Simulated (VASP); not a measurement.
Consider the following.

```
Ni2H
1.0
    2.47104     0.00000     0.00000
   -1.23552     2.13998     0.00000
    0.00000     0.00000     4.10966
Ni H
2 1
Direct
  0.00000   0.00000   0.28870
  0.33333   0.66667   0.77057
  0.66667   0.33333   0.02474
```

Method: LDA (Ceperley-Alder, Perdew-Zunger), VASP's LDA PAW potentials (set 64) (plane waves; VASP). Settings: 300 eV cut-off, 10×10×6 Γ-centred mesh, Gaussian smearing of 0.14 eV, potentials Ni H.

At this cut-off the stress carries a Pulay error, which pulls relaxed volumes low. The run has a spin-polarised start.

**Question.** The ions, cell shape and volume are relaxed. Give the cell that the relaxation ends in.

**Answer.** 
```
Ni2H
1.0
    2.48533     0.00000     0.00000
   -1.24267     2.15236     0.00000
    0.00000     0.00000     4.10996
Ni H
2 1
Cartesian
  0.00000   0.00000   1.18315
  0.00000   1.43491   3.15781
  1.24267   0.71745   0.11428
```
Space group P-3m1 (164), at a tolerance of 0.03 Å. The cell ends with 0.26 μB, on the sites 0.13 0.13 0.00 μB.

**Question.** How do energy and volume change from the first to the last step?

**Answer.** The energy (σ→0) changes by -1.1 meV/atom and the volume by +1.2 %, in 11 ionic steps.

The structure comes from a computed database's Ni2H entry (P3m1); how it stands against other phases isn't given here. This run relaxes it. It ends in space group P-3m1. Symmetry was kept, so distortions that lower it aren't found. The run is one of a series of settings (EDIFFG = -0.01, IBRION = 2, ISIF = 3, NSW = 50 against the base run), some of them coarse on purpose.
